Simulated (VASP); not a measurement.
Energy against volume of Mg₂Ge (antifluorite). Method: PBE GGA with D4 dispersion, VASP's PBE PAW potentials (set 64) (plane waves; VASP). Run with 520 eV cut-off, 6×6×6 Γ-centred mesh, Gaussian smearing of 0.050 eV, potentials Mg Ge_d.

```csv
V (Å³/atom),E (eV/atom)
20.024,-2.97417
20.663,-2.98535
21.302,-2.98890
21.941,-2.98593
```

Q: Fit these four points and predict the energy of the run at 22.580 Å³/atom.

A: A cubic in V^(−2/3), the third-order Birch-Murnaghan form, passes through the four points with V0 = 21.31 Å³/atom and B0 = 54 GPa, and gives -2.9774 eV/atom there. The run gave -2.9774 eV/atom, +0.0 meV/atom from the fit; all five points give B0 = 54 GPa.

The compound is Mg2Ge in the antifluorite structure. It was relaxed first.
